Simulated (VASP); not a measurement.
Data:

```
Li2O
1.0
    0.00000     2.29540     2.29540
    2.29540     0.00000     2.29540
    2.29540     2.29540     0.00000
Li O
2 1
Direct
  0.25000   0.25000   0.25000
  0.75000   0.75000   0.75000
  0.00000   0.00000   0.00000
```

All values below come from PBEsol GGA, VASP's PBE PAW potentials (set 64) (plane waves; VASP). Numerical set-up: 600 eV cut-off, 12×12×12 Γ-centred mesh, Gaussian smearing of 0.050 eV, potentials Li_sv O.

Stress in GPa, positive for a compressed cell; the cube axes lie along x, y and z, and the ions stay on their sites.

| strain | σxx | σyy | σzz |
|---|---|---|---|
| none | -0.56 | -0.56 | -0.56 |
| εxx = +0.5 %, εyy = +0.5 % | -1.68 | -1.68 | -0.76 |
| εxx = -0.5 %, εyy = -0.5 % | 0.60 | 0.60 | -0.35 |
| εxx = +1.0 %, εyy = +1.0 % | -2.76 | -2.76 | -0.94 |
| εxx = -1.0 %, εyy = -1.0 % | 1.81 | 1.81 | -0.11 |
| εxx = +1.5 %, εyy = +1.5 % | -3.79 | -3.79 | -1.10 |
| εxx = -1.5 %, εyy = -1.5 % | 3.08 | 3.08 | 0.14 |
| εxx = +2.0 %, εyy = +2.0 % | -4.78 | -4.78 | -1.25 |
| εxx = -2.0 %, εyy = -2.0 % | 4.39 | 4.39 | 0.41 |

Q: Fit C11 and C12 to these rows, and predict the stress for εxx = -3.0 %, εyy = -3.0 %.

A: Least squares on Δσ_i = −C11 ε_i − C12 (ε_j + ε_k) over all components shown gives C11 = 208 GPa and C12 = 21 GPa, and so σxx, σyy, σzz = 6.31, 6.31, 0.68 GPa. The run gave 7.17, 7.17, 1.03 GPa; the difference holds the non-linear terms and numerical noise.

Left out are shears, moved atoms, failed runs and, from the fit, strains over 2.5 %.

The compound is Li2O in the antifluorite structure.
